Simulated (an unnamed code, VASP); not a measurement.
# PtSe2: VASP beside the unnamed code

Aim: how closely do two programs agree when they are given the same cell, functional and k mesh? The start cell is built, not measured: As first built, before any earlier steps moved the atoms (in the runner's words): it takes the PtS2 structure with some of its atoms replaced by other elements, volume scaled by an estimate. The cell is taken from a series of VASP runs on this material, whose earlier steps may have relaxed, scaled or displaced it; both programs get it as it stands.

Calculated with the unnamed code; plane waves, with VASP 6.6.1 beside it; band structure at HSE03.

## (1) The starting structure

The structure is trigonal, space group P-3m1 (No. 164). Conventional cell: a = 3.785 Å, b = 3.785 Å, c = 5.384 Å, α = 90.00°, β = 90.00°, γ = 120.00°. Pt has 6 Se at 2.54 Å nearest. Se has 3 Pt at 2.54 Å nearest. As first built, before any earlier steps moved the atoms (in the runner's words): sites of the PtS2 structure (space group 164) filled with other elements, volume scaled by an estimate. Farther neighbours and most contacts between anions are not listed.

## (2) VASP: band structure, HSE03

Levels along a path test the potential and the projectors away from the mesh points.

Lines of VASP's logs that name or quote its potential files are left out.

The run reads the wave functions of an earlier VASP run, which isn't shown here.

File INCAR:

```
SYSTEM = PtSe2
PREC = Accurate
ENCUT = 400
EDIFF = 1E-06
NELM = 100
ISMEAR = 0
SIGMA = 0.02
LREAL = .FALSE.
ALGO = Normal
LHFCALC = .TRUE.
AEXX = 0.25
GGA = PE
HFSCREEN = 0.3
LASPH = .TRUE.
NBANDS = 17
PRECFOCK = Fast
LORBIT = 11
LWAVE = .FALSE.
LCHARG = .FALSE.
KPAR = 4
```

File POSCAR:

```
PtSe2
1.0
    3.7845975877      0.0000000000      0.0000000000
   -1.8922987938      3.2775575000      0.0000000000
    0.0000000000      0.0000000000      5.3840240956
Pt Se
1 2
Direct
    0.0000000000      0.0000000000      0.0000000000
    0.3333333300      0.6666666700      0.2389777842
    0.6666666700      0.3333333300      0.7610222158
```

File KPOINTS:

```
Automatic mesh
0
Gamma
4 4 3
0 0 0
```

File KPOINTS_OPT:

```
Line mode
6
Line-mode
Reciprocal
  0.00000000   0.00000000   0.00000000 GAMMA
  0.50000000   0.00000000   0.00000000 M

  0.50000000   0.00000000   0.00000000 M
  0.33333333   0.33333333   0.00000000 K

  0.33333333   0.33333333   0.00000000 K
  0.00000000   0.00000000   0.00000000 GAMMA

  0.00000000   0.00000000   0.00000000 GAMMA
  0.00000000   0.00000000   0.50000000 A

  0.00000000   0.00000000   0.50000000 A
  0.50000000   0.00000000   0.50000000 L

  0.50000000   0.00000000   0.50000000 L
  0.33333333   0.33333333   0.50000000 H

  0.33333333   0.33333333   0.50000000 H
  0.00000000   0.00000000   0.50000000 A

  0.50000000   0.00000000   0.50000000 L
  0.50000000   0.00000000   0.00000000 M

  0.33333333   0.33333333   0.00000000 K
  0.33333333   0.33333333   0.50000000 H
```

PAW data sets: Pt and Se (PBE family, release 64).

Run with:

```sh
$ mpirun -np 4 vasp_std
```

Numbers of over 12 decimals in the logs are rounded to 6 here.

The program printed:

```text
[banner, memory and clock lines left out]
running    4 mpi-ranks, on    1 nodes
 distrk:  each k-point on    1 cores,    4 groups
 distr:  one band on    1 cores,    1 groups

 POSCAR found type information on POSCAR PtSe
 POSCAR found :  2 types and       3 ions
 LDA part: xc-table for (Slater+PW92), standard interpolation
 found WAVECAR, reading the header
 POSCAR, INCAR and KPOINTS ok, starting setup
 FFT: planning ... GRIDC
 FFT: planning ... GRID_SOFT
 FFT: planning ... GRID
 reading WAVECAR
 the WAVECAR file was read successfully
 initial charge from wavefunction
 entering main loop
       N       E                     dE             d eps       ncg     rms          rms(c)
DAV:   1    -0.166551383863E+02   -0.16655E+02   -0.69688E-01   323   0.691E+00    0.189E+00
DAV:   2    -0.166656963017E+02   -0.10558E-01   -0.35689E-02   370   0.146E+00    0.118E+00
DAV:   3    -0.166650456898E+02    0.65061E-03   -0.31949E-03   338   0.476E-01    0.702E-01
DAV:   4    -0.166646474867E+02    0.39820E-03   -0.10503E-03   374   0.256E-01    0.390E-01
DAV:   5    -0.166645186637E+02    0.12882E-03   -0.15831E-04   362   0.106E-01    0.219E-01
DAV:   6    -0.166644902407E+02    0.28423E-04   -0.48155E-05   357   0.498E-02    0.122E-01
DAV:   7    -0.166644830753E+02    0.71653E-05   -0.10794E-05   353   0.256E-02    0.702E-02
DAV:   8    -0.166644823501E+02    0.72527E-06   -0.29858E-06   320   0.116E-02
   1 F= -.16664482E+02 E0= -.16664482E+02  d E =-.147452E-06
 Start KPOINTS_OPT (optional k-point list driver)
k-point batch [1-9\54]
       N       E                     dE             ncg
DAV:   1     0.874476233865E+03   -0.30218E+04      322
DAV:   2    -0.169671040854E+03   -0.10441E+04      389
DAV:   3    -0.246065129943E+03   -0.76394E+02      347
DAV:   4    -0.247189048527E+03   -0.11239E+01      356
DAV:   5    -0.247200586641E+03   -0.11538E-01      371
DAV:   6    -0.247200727187E+03   -0.14055E-03      371
DAV:   7    -0.247200730008E+03   -0.28208E-05      356
DAV:   8    -0.247200730076E+03   -0.67611E-07      293
[...]
k-point batch [46-54\54]
       N       E                     dE             ncg
DAV:   1     0.761576790848E+03   -0.53485E+04      322
DAV:   2    -0.217594230815E+03   -0.97917E+03      350
DAV:   3    -0.282111336959E+03   -0.64517E+02      357
DAV:   4    -0.283202939101E+03   -0.10916E+01      390
DAV:   5    -0.283212569190E+03   -0.96301E-02      371
DAV:   6    -0.283212688601E+03   -0.11941E-03      387
DAV:   7    -0.283212691243E+03   -0.26423E-05      363
DAV:   8    -0.283212691324E+03   -0.80917E-07      299
```

OUTCAR, selected parts (step 2):

```text
ion  position               nearest neighbor table
   1  0.000  0.000  0.000-   2 2.54   3 2.54   3 2.54   2 2.54   3 2.54   2 2.54
   2  0.333  0.667  0.239-   1 2.54   1 2.54   1 2.54
   3  0.667  0.333  0.761-   1 2.54   1 2.54   1 2.54

  LATTYP: Found a hexagonal cell.
 ALAT       =     3.7845975877
 C/A-ratio  =     1.4226146825

 Subroutine GETGRP returns: Found 12 space group operations
 (whereof 12 operations were pure point group operations)

The static configuration has the point symmetry D_3d.

 Found      9 irreducible k-points:

   k-points           NKPTS =      9   k-points in BZ     NKDIM =     48   number of bands    NBANDS=     17

   dimension x,y,z NGX =    28 NGY =   28 NGZ =   36
   dimension x,y,z NGXF=    56 NGYF=   56 NGZF=   72

   ENCUT  =  400.0 eV  29.40 Ry    5.42 a.u.   6.17  6.17  8.78*2*pi/ulx,y,z

   NELECT =      22.0000    total number of electrons

 k-points in reciprocal lattice and weights: Automatic mesh
   0.00000000  0.00000000  0.00000000       0.021
   0.25000000  0.00000000  0.00000000       0.125
   0.50000000  0.00000000  0.00000000       0.062
   0.25000000  0.25000000  0.00000000       0.125
   0.00000000  0.00000000  0.33333333       0.042
   0.25000000  0.00000000  0.33333333       0.125
   0.00000000  0.25000000  0.33333333       0.125
   0.50000000  0.00000000  0.33333333       0.125
   0.25000000  0.25000000  0.33333333       0.250

  exchange ACFDT corr.  =         0.00000000  see jH, gK, PRB 81, 115126

 average (electrostatic) potential at core
       1 -64.9295       2 -50.3870       3 -50.3870

 E-fermi :   5.2780

 k-point     1 :       0.0000    0.0000    0.0000
  band No.  band energies     occupation
    ...
      7       0.5132      2.00000
      8       2.0478      2.00000
      9       3.9667      2.00000
     10       3.9667      2.00000
     11       5.2210      1.99994
     12       6.9770      0.00000
     13       6.9770      0.00000
     14       9.5291      0.00000
     15       9.5766      0.00000
     16      13.0577      0.00000
    ...

 k-point     2 :       0.2500    0.0000    0.0000
  band No.  band energies     occupation
    ...
      7       0.2647      2.00000
      8       1.2551      2.00000
      9       2.6576      2.00000
     10       3.1963      2.00000
     11       3.8701      2.00000
     12       6.4582      0.00000
     13       7.1292      0.00000
     14      10.4290      0.00000
     15      11.9643      0.00000
     16      13.3604      0.00000
    ...

 k-point     3 :       0.5000    0.0000    0.0000
  band No.  band energies     occupation
    ...
      7       0.9283      2.00000
      8       1.0761      2.00000
      9       1.5984      2.00000
     10       1.6286      2.00000
     11       1.7854      2.00000
     12       6.1819      0.00000
     13       7.5502      0.00000
     14      10.1090      0.00000
     15      11.3474      0.00000
     16      12.8241      0.00000
    ...

  energy-cutoff  :      400.00
  volume of cell :       66.78
      direct lattice vectors                 reciprocal lattice vectors
     3.784597588  0.000000000  0.000000000     0.264228885  0.152552625  0.000000000
    -1.892298794  3.277557500  0.000000000     0.000000000  0.305105250  0.000000000
     0.000000000  0.000000000  5.384024096     0.000000000  0.000000000  0.185734681

 POSITION                                       TOTAL-FORCE (eV/Angst)
 -----------------------------------------------------------------------------------
      0.00000      0.00000      0.00000        -0.000000      0.000000      0.000000
     -0.00000      2.18504      1.28666         0.000000      0.000000     -0.426362
      1.89230      1.09252      4.09736        -0.000000      0.000000      0.426362
 -----------------------------------------------------------------------------------
    total drift:                                0.000000      0.000000     -0.000002

  FREE ENERGIE OF THE ION-ELECTRON SYSTEM (eV)
  ---------------------------------------------------
  free  energy   TOTEN  =       -16.6644823501 eV

  energy  without entropy=      -16.6644822026  energy(sigma->0) =      -16.66448228

 total charge
# of ion       s       p       d       tot
------------------------------------------
    1        0.696   0.678   8.008   9.381
    2        1.495   2.255   0.057   3.807
    3        1.495   2.255   0.057   3.807
--------------------------------------------------
tot          3.686   5.188   8.122  16.996

[... 3 further parts left out ...]
```

The k-mesh is coarse for exact exchange; levels may shift by about 0.1 eV on a finer one. Spin-orbit coupling is off here; with elements this heavy it splits and shifts levels by tenths of an eV or more. The PAW data sets were made with PBE, which is usual practice but a small mismatch for other functionals.

(Continued in part 2 of 2.)

[Lines on the potential files, build, host, timing and source positions are cut from VASP's logs without a mark.]

[Logs are printed without paths, hosts, clocks, repeated set-up lines and the standing remarks that a program may print on its own settings, such as how far it seeks lower states.]

[Hosts, paths, dates, database ids (printed as entryN), source tags and the programs' standing remarks are cut or masked in the printed files.]
